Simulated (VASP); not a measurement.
# CoS (Pm-3m) in VASP: single point with LDA+U

Aim: the single point of CoS with LDA+U.

All numbers are computed with VASP 6.6.1; they aren't measurements. Logs are shortened: lines on timing, memory, paths and dates and some standing lists are left out, and cuts for length are marked.

### Step 1. Starting point

The structure is cubic, space group Pm-3m (No. 221). The conventional cell has a = 3.110 Å, b = 3.110 Å, c = 3.110 Å, α = 90.00°, β = 90.00°, γ = 90.00°. Co (site symmetry m-3m) has 8 S at 2.69 Å as nearest neighbours. S (site symmetry m-3m) has 8 Co at 2.69 Å as nearest neighbours.

Measurements of this composition are mostly on another form, of space group No. 194.

### Step 2. Single point, LDA+U

File INCAR:

```
PREC = Accurate
ENCUT = 520
EDIFF = 1E-6
ISMEAR = 0
SIGMA = 0.05
LREAL = F
LASPH = T
NELM = 100
ALGO = Fast
ISIF = 2
LWAVE = F
LCHARG = F
LMAXMIX = 4
LDAU = T
LDAUTYPE = 2
LDAUL = 2 -1
LDAUU = 6 0
LDAUJ = 0 0
LDAUPRINT = 1
GGA = CA
NBANDS = 14
```

File KPOINTS:

```
Automatic mesh
0
Gamma
  6 6 6
```

File POSCAR:

```
CoS
1.0
    3.1097975700      0.0000000000      0.0000000000
    0.0000000000      3.1097975700      0.0000000000
    0.0000000000      0.0000000000      3.1097975700
Co S
1 1
Direct
    0.0000000000      0.0000000000      0.0000000000
    0.5000000000      0.5000000000      0.5000000000
```

Potentials or basis: VASP PAW LDA potentials, release 64 (Co, S).

Started as:

```sh
$ cat potpaw_LDA.64/Co/POTCAR potpaw_LDA.64/S/POTCAR > POTCAR
$ mpirun -np 1 vasp_std > vasp.out
```

OUTCAR:

```text
PREC = Accurate
   ENCUT = 520
   EDIFF = 1E-6
   ISMEAR = 0
   LREAL = F
   LASPH = T
   NELM = 100
   ISIF = 2
   GGA = CA

 ion  position               nearest neighbor table
   1  0.000  0.000  0.000-   2 2.69   2 2.69   2 2.69   2 2.69   2 2.69   2 2.69   2 2.69   2 2.69

   2  0.500  0.500  0.500-   1 2.69   1 2.69   1 2.69   1 2.69   1 2.69   1 2.69   1 2.69   1 2.69

  LATTYP: Found a simple cubic cell.
 ALAT       =     3.1097975700

  Lattice vectors:

 A1 = (   3.1097975700,   0.0000000000,   0.0000000000)
 A2 = (   0.0000000000,   3.1097975700,   0.0000000000)
 A3 = (   0.0000000000,   0.0000000000,   3.1097975700)

Analysis of symmetry for initial positions (statically):
=====================================================================
 Subroutine PRICEL returns:
 Original cell was already a primitive cell.

 Routine SETGRP: Setting up the symmetry group for a
 simple cubic supercell.

 Subroutine GETGRP returns: Found 48 space group operations
 (whereof 48 operations were pure point group operations)
 out of a pool of 48 trial point group operations.

The static configuration has the point symmetry O_h .

Analysis of symmetry for dynamics (positions and initial velocities):
=====================================================================
 Subroutine PRICEL returns:
 Original cell was already a primitive cell.

 Routine SETGRP: Setting up the symmetry group for a
 simple cubic supercell.

 Subroutine GETGRP returns: Found 48 space group operations
 (whereof 48 operations were pure point group operations)
 out of a pool of 48 trial point group operations.

The dynamic configuration has the point symmetry O_h .

 Subroutine INISYM returns: Found 48 space group operations
 (whereof 48 operations are pure point group operations),
 and found     1 'primitive' translations

----------------------------------------------------------------------------------------

                                     Primitive cell

  volume of cell :      30.0744

  direct lattice vectors                    reciprocal lattice vectors
     3.109797570  0.000000000  0.000000000     0.321564339  0.000000000  0.000000000
     0.000000000  3.109797570  0.000000000     0.000000000  0.321564339  0.000000000
     0.000000000  0.000000000  3.109797570     0.000000000  0.000000000  0.321564339

  length of vectors
     3.109797570  3.109797570  3.109797570     0.321564339  0.321564339  0.321564339

  position of ions in fractional coordinates (direct lattice)
     0.000000000  0.000000000  0.000000000
     0.500000000  0.500000000  0.500000000

  ion indices of the primitive-cell ions
   primitive index   ion index
                 1           1
                 2           2

----------------------------------------------------------------------------------------

 KPOINTS: Automatic mesh

Automatic generation of k-mesh.
 Grid dimensions read from file:
 generate k-points for:    6    6    6

 Generating k-lattice:

  Cartesian coordinates                     Fractional coordinates (reciprocal lattice)
     0.053594056  0.000000000  0.000000000     0.166666667  0.000000000  0.000000000
     0.000000000  0.053594056  0.000000000     0.000000000  0.166666667  0.000000000
     0.000000000  0.000000000  0.053594056     0.000000000  0.000000000  0.166666667

  Length of vectors
     0.053594056  0.053594056  0.053594056

  Shift w.r.t. Gamma in fractional coordinates (k-lattice)
     0.000000000  0.000000000  0.000000000

 Subroutine IBZKPT returns following result:
 ===========================================

 Found     20 irreducible k-points:

 Following reciprocal coordinates:
            Coordinates               Weight
  0.000000  0.000000  0.000000      1.000000
  0.166667  0.000000  0.000000      6.000000
  0.333333  0.000000  0.000000      6.000000
  0.500000  0.000000  0.000000      3.000000
  0.166667  0.166667  0.000000     12.000000
  0.333333  0.166667  0.000000     24.000000
[... 12 lines left out ...]
  0.500000  0.500000  0.333333      6.000000
  0.500000  0.500000  0.500000      1.000000
   k-points           NKPTS =     20   k-points in BZ     NKDIM =     20   number of bands    NBANDS=     14
   number of dos      NEDOS =    301   number of ions     NIONS =      2
   total plane-waves  NPLWV =  13824
   dimension x,y,z NGX =    24 NGY =   24 NGZ =   24
   dimension x,y,z NGXF=    48 NGYF=   48 NGZF=   48
   ions per type =               1   1
   NGX,Y,Z   is equivalent  to a cutoff of  12.83, 12.83, 12.83 a.u.
   NGXF,Y,Z  is equivalent  to a cutoff of  25.66, 25.66, 25.66 a.u.
 SYSTEM =  unknown system
   PREC   = accura    normal or accurate (medium, high low for compatibility)
   ISTART =      0    job   : 0-new  1-cont  2-samecut
   ICHARG =      2    charge: 1-file 2-atom 10-const
   ISPIN  =      1    spin polarized calculation?
   LNONCOLLINEAR =      F non collinear calculations
   LSORBIT =      F    spin-orbit coupling
   LASPH  =      T    aspherical Exc in radial PAW
   ENCUT  =  520.0 eV  38.22 Ry    6.18 a.u.   5.78  5.78  5.78*2*pi/ulx,y,z
   NELM   =    100;   NELMIN=  2; NELMDL= -5     # of ELM steps
   EDIFF  = 0.1E-05   stopping-criterion for ELM
   LREAL  =      F    real-space projection
   EDIFFG = 0.1E-04   stopping-criterion for IOM
   NSW    =      0    number of steps for IOM
   IBRION =     -1    ionic relax: 0-MD 1-quasi-New 2-CG
   NFREE  =      0    steps in history (QN), initial steepest desc. (CG)
   ISIF   =      2    stress and relaxation
   ISYM   =      2    0-nonsym 1-usesym 2-fastsym
   POTIM  = 0.5000    time-step for ionic-motion
   TEBEG  =    0.0;   TEEND  =   0.0 temperature during run
   PSTRESS=    0.0 pullay stress
   NELECT =      15.0000    total number of electrons
   NUPDOWN=      -1.0000    fix difference up-down
   EMIN   =  10.00;   EMAX   =-10.00  energy-range for DOS
   EFERMI =   0.00;   METHOD = LEGACY
   ISMEAR =     0;   SIGMA  =   0.05  broadening in eV -4-tet -1-fermi 0-gaus
   EFERMI_NEDOS =   21; number of points for ismear=-14 and -15
   IALGO  =     68    algorithm
   IMIX   =      4    mixing-type and parameters
     AMIX     =   0.40;   BMIX     =  1.00
     AMIX_MAG =   1.60;   BMIX_MAG =  1.00
  volume/ion in A,a.u.               =      15.04       101.48
  Fermi-wavevector in a.u.,A,eV,Ry     =   1.298294  2.453420 22.933544  1.685568
  Thomas-Fermi vector in A             =   2.429632
   LORBIT       =      0    0 simple, 1 ext, 2 COOP (PROOUT), +10 PAW based schemes
 LDA+U is selected, type is set to LDAUTYPE =  2
   angular momentum for each species LDAUL =     2   -1
   U (eV)           for each species LDAUU =   6.0  0.0
   J (eV)           for each species LDAUJ =   0.0  0.0
   GGA     = CA    functional components
   LHFCALC =     F    Hartree Fock is set to
   AEXX    =    0.0000 exact exchange contribution
   IVDW    =     0    specifies the selected vdW correction
   LEPSILON=     F    determine dielectric tensor
   LRPA    =     F    only Hartree local field effects (RPA)
 non-spin polarized calculation
 RMM-DIIS sequential band-by-band and
 Gauss-broadening in eV      SIGMA  =   0.05
  energy-cutoff  :      520.00
  volume of cell :       30.07
 maximum number of plane-waves:       840
 NGX is ok and might be reduce to    24
   NGX = 11   NGY = 11   NGZ = 11

atom =   1  type =  1  l = 2

 onsite density matrix

spin component  1

  0.6450  0.0000 -0.0000 -0.0000 -0.0000
  0.0000  0.6450  0.0000  0.0000  0.0000
 -0.0000  0.0000  0.9275  0.0000  0.0000
 -0.0000  0.0000  0.0000  0.6450 -0.0000
 -0.0000  0.0000  0.0000 -0.0000  0.9275

spin component  2

  0.6450  0.0000 -0.0000 -0.0000 -0.0000
  0.0000  0.6450  0.0000  0.0000  0.0000
 -0.0000  0.0000  0.9275  0.0000  0.0000
 -0.0000  0.0000  0.0000  0.6450 -0.0000
 -0.0000  0.0000  0.0000 -0.0000  0.9275

 occupancies and eigenvectors

  o =  0.6450  v =  1.0000  0.0000  0.0000  0.0000  0.0000  0.0000  0.0000  0.0000  0.0000  0.0000      0.0000  0.0000  0.0000  0.0000  0.0000  0.0000  0.0000  0.0000  0.0000  0.0000
  o =  0.6450  v =  0.0000  0.0000  0.0000  0.0000  0.0000  1.0000  0.0000  0.0000  0.0000  0.0000      0.0000  0.0000  0.0000  0.0000  0.0000  0.0000  0.0000  0.0000  0.0000  0.0000
  o =  0.6450  v =  0.0000 -0.9678  0.0000  0.2518 -0.0000  0.0000  0.0000  0.0000  0.0000  0.0000      0.0000  0.0000  0.0000  0.0000  0.0000  0.0000  0.0000  0.0000  0.0000  0.0000
  o =  0.6450  v =  0.0000  0.0000  0.0000  0.0000  0.0000  0.0000 -0.9678  0.0000  0.2518 -0.0000      0.0000  0.0000  0.0000  0.0000  0.0000  0.0000  0.0000  0.0000  0.0000  0.0000
  o =  0.6450  v =  0.0000  0.2518 -0.0000  0.9678 -0.0000  0.0000  0.0000  0.0000  0.0000  0.0000      0.0000  0.0000  0.0000  0.0000  0.0000  0.0000  0.0000  0.0000  0.0000  0.0000
  o =  0.6450  v =  0.0000  0.0000  0.0000  0.0000  0.0000  0.0000  0.2518 -0.0000  0.9678 -0.0000      0.0000  0.0000  0.0000  0.0000  0.0000  0.0000  0.0000  0.0000  0.0000  0.0000
  o =  0.9275  v =  0.0000  0.0000  0.0000  0.0000  0.0000  0.0000 -0.0000  0.9982  0.0000  0.0599      0.0000  0.0000  0.0000  0.0000  0.0000  0.0000  0.0000  0.0000  0.0000  0.0000
  o =  0.9275  v =  0.0000 -0.0000  0.9982  0.0000  0.0599  0.0000  0.0000  0.0000  0.0000  0.0000      0.0000  0.0000  0.0000  0.0000  0.0000  0.0000  0.0000  0.0000  0.0000  0.0000
  o =  0.9275  v =  0.0000  0.0000  0.0599  0.0000 -0.9982  0.0000  0.0000  0.0000  0.0000  0.0000      0.0000  0.0000  0.0000  0.0000  0.0000  0.0000  0.0000  0.0000  0.0000  0.0000
  o =  0.9275  v =  0.0000  0.0000  0.0000  0.0000  0.0000  0.0000  0.0000  0.0599  0.0000 -0.9982      0.0000  0.0000  0.0000  0.0000  0.0000  0.0000  0.0000  0.0000  0.0000  0.0000

 number of electron      15.0000009 magnetization

 Free energy of the ion-electron system (eV)
  ---------------------------------------------------
  ext. energy  EPLUGINS =         0.00000000
  ---------------------------------------------------
  free energy    TOTEN  =        -6.45219533 eV

  energy without entropy =       -6.44981735  energy(sigma->0) =       -6.45100634

 E-fermi :   6.8460     XC(G=0): -11.6849

 val. band max:        6.7768327893   @ k =   0.1667   0.1667   0.0000
 cond. band min:       6.8644804066   @ k =   0.1667   0.1667   0.1667
 fundamental gap:      0.0876476173
 Fermi energy:         6.8459798874

 k-point     1 :       0.0000    0.0000    0.0000
  band No.  band energies     occupation
      1      -7.7663      2.00000
      2       3.9099      2.00000
      3       3.9099      2.00000
      4       5.7763      2.00000
      5       5.7763      2.00000
      6       5.7763      2.00000
      7       6.5379      2.00000
      8       6.5379      2.00000
      9       6.5379      2.00000
     10       9.4236      0.00000
     11      14.2125      0.00000
     12      14.2125      0.00000
     13      22.6693      0.00000
     14      22.7266      0.00000

 k-point     2 :       0.1667    0.0000    0.0000
  band No.  band energies     occupation
      1      -7.4910      2.00000
      2       3.0420      2.00000
      3       3.9828      2.00000
      4       5.0638      2.00000
      5       5.3472      2.00000
      6       5.3472      2.00000
      7       6.5597      2.00000
      8       7.1767      0.00000
      9       7.1767      0.00000
     10      10.5692      0.00000
     11      14.2954      0.00000
     12      15.4214      0.00000
     13      19.6304      0.00000
     14      19.6304      0.00000

 k-point     3 :       0.3333    0.0000    0.0000
  band No.  band energies     occupation
      1      -6.8167      2.00000
      2       0.8485      2.00000
      3       4.1334      2.00000
      4       4.9209      2.00000
      5       4.9209      2.00000
      6       5.3299      2.00000
      7       6.6036      2.00000
      8       8.1240      0.00000
      9       8.1240      0.00000
     10      11.8189      0.00000
     11      14.5020      0.00000
     12      16.0591      0.00000
     13      17.0322      0.00000
     14      17.0322      0.00000
[... 256 lines left out ...]
 k-point    19 :       0.5000    0.5000    0.3333
  band No.  band energies     occupation
      1      -4.5621      2.00000
      2       1.8772      2.00000
      3       1.8772      2.00000
      4       2.8377      2.00000
      5       5.1129      2.00000
      6       5.5028      2.00000
      7       7.2041      0.00000
      8       7.2041      0.00000
      9       8.1308      0.00000
     10       9.3091      0.00000
     11      11.5862      0.00000
     12      11.5862      0.00000
     13      16.0744      0.00000
     14      22.8120      0.00000

 k-point    20 :       0.5000    0.5000    0.5000
  band No.  band energies     occupation
      1      -4.1825      2.00000
      2       1.9065      2.00000
      3       1.9065      2.00000
      4       1.9065      2.00000
      5       5.5080      2.00000
      6       5.5080      2.00000
      7       8.1903      0.00000
      8       8.1903      0.00000
      9       8.1903      0.00000
     10       9.8299      0.00000
     11       9.8299      0.00000
     12       9.8299      0.00000
     13      14.3559      0.00000
     14      26.7943      0.00000

------------------------ aborting loop because EDIFF is reached ----------------------------------------

  FORCE on cell =-STRESS in cart. coord.  units (eV):
  Direction    XX          YY          ZZ          XY          YZ          ZX
  --------------------------------------------------------------------------------------
  -------------------------------------------------------------------------------------
  Total       -5.8176550     -5.8176550     -5.8176550      0.0000000      0.0000000      0.0000000
  in kB     -309.9289770   -309.9289770   -309.9289770      0.0000000      0.0000000      0.0000000
  external PRESSURE =    -309.9289770 kB  Pullay stress =       0.0000000 kB

 VOLUME and BASIS-vectors are now :
 -----------------------------------------------------------------------------
  energy-cutoff  :      520.00
  volume of cell :       30.07
      direct lattice vectors                 reciprocal lattice vectors
     3.109797570  0.000000000  0.000000000     0.321564339  0.000000000  0.000000000
     0.000000000  3.109797570  0.000000000     0.000000000  0.321564339  0.000000000
     0.000000000  0.000000000  3.109797570     0.000000000  0.000000000  0.321564339

 POSITION                                       TOTAL-FORCE (eV/Angst)
 -----------------------------------------------------------------------------------
      0.00000      0.00000      0.00000         0.000000      0.000000      0.000000
      1.55490      1.55490      1.55490         0.000000      0.000000      0.000000
 -----------------------------------------------------------------------------------
    total drift:                                0.000000      0.000000     -0.000000

  FREE ENERGIE OF THE ION-ELECTRON SYSTEM (eV)
  ---------------------------------------------------
  free  energy   TOTEN  =        -6.4521953336 eV

  energy  without entropy=       -6.4498173467  energy(sigma->0) =       -6.45100634
```

Run time: 5 s. Hardware: 1 thread of Intel Xeon 6975P-C (Granite Rapids), shared host; peak memory 0.12 GiB.

Results:

| Item | Value |
| --- | --- |
| Free energy | -6.4522 eV |
| Pressure | -31.0 GPa |
| Band gap on the k mesh | none (metal or under the smearing width) |

Eigenvalues of the final occupation matrices:
```tsv
site	spin	trace	eigenvalues
site 1 d	1	3.79	0.65 0.65 0.65 0.93 0.93
site 1 d	2	3.79	0.65 0.65 0.65 0.93 0.93
```

Caveat: the pressure on the cell as given is tens of GPa; the run has no spin polarisation; U without spin polarisation on a metal has little footing.
